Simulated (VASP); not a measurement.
A VASP calculation is set up with these files.

**INCAR**
```
SYSTEM = Co
PREC = Accurate
ENCUT = 400
EDIFF = 1E-6
NELM = 100
ALGO = Normal
LREAL = .FALSE.
LASPH = .TRUE.
ISMEAR = 1
SIGMA = 0.1
GGA = PE
LMAXMIX = 4
MAGMOM = 0 0 1.8 0 0 1.8
LORBIT = 10
LWAVE = .FALSE.
LCHARG = .FALSE.
ISIF = 2
LSORBIT = .TRUE.
GGA_COMPAT = .FALSE.
```

### KPOINTS
```
Automatic mesh
0
Gamma
13 13 7
0 0 0
```

File POSCAR:
```
Co
1
    1.2550000000    -2.1737240000     0.0000000000
    1.2550000000     2.1737240000     0.0000000000
    0.0000000000     0.0000000000     4.0700000000
Co
2
Direct
  0.3333330000   0.6666670000   0.2500000000
  0.6666670000   0.3333330000   0.7500000000
```

POTCAR, in this order: Co (PBE.64 set). Program: vasp_std.

The resulting files:

### standard output
```
 POSCAR found type information on POSCAR Co
 POSCAR found :  1 types and       2 ions
 Reading from existing POTCAR

 -----------------------------------------------------------------------------
|                                                                             |
|     EEEEEEE  RRRRRR   RRRRRR   OOOOOOO  RRRRRR      ###     ###     ###     |
|     E        R     R  R     R  O     O  R     R     ###     ###     ###     |
|     E        R     R  R     R  O     O  R     R     ###     ###     ###     |
|     EEEEE    RRRRRR   RRRRRR   O     O  RRRRRR       #       #       #      |
|     E        R   R    R   R    O     O  R   R                               |
|     E        R    R   R    R   O     O  R    R      ###     ###     ###     |
|     EEEEEEE  R     R  R     R  OOOOOOO  R     R     ###     ###     ###     |
|                                                                             |
|     ERROR: Noncollinear calculations require that VASP is compiled          |
|     without the flag -DNGXhalf and-DNGZhalf.                                |
|     You probably tried to run a noncollinear calculation                    |
|     (LNONCOLLINEAR=T) with the executable vasp_std. Use vasp_ncl            |
|     instead!                                                                |
|                                                                             |
|       ---->  I REFUSE TO CONTINUE WITH THIS SICK JOB ... BYE!!! <----       |
|                                                                             |
 -----------------------------------------------------------------------------
```

### Question
From input and log, find the fault in this run and mend it.

### Answer
The cause: LSORBIT needs the non-collinear program vasp_ncl. VASP stops with an error: ERROR: Noncollinear calculations require that VASP is compiled without the flag -DNGXhalf and-DNGZhalf. You probably tried to run a noncollinear calculation (LNONCOLLINEAR=T) with the executable vasp_std. Use vasp_ncl instead! ----> I REFUSE TO CONTINUE WITH THIS SICK JOB ... BYE!!! <---- To mend it, run vasp_ncl.

The mended run (PBE GGA with spin-orbit coupling, plane waves, VASP's PBE PAW potentials (set 64)) converges, and its OSZICAR ends with
```
   1 F= -.14081318E+02 E0= -.14081078E+02  d E =-.720375E-03  mag=    -0.0000    -0.0000     3.2404
```

The compound is Co in the hcp structure. The cell was not relaxed at this level. The mended run is non-collinear and ends ferromagnetic, with the moments along z (3.24 μB per cell of two atoms).
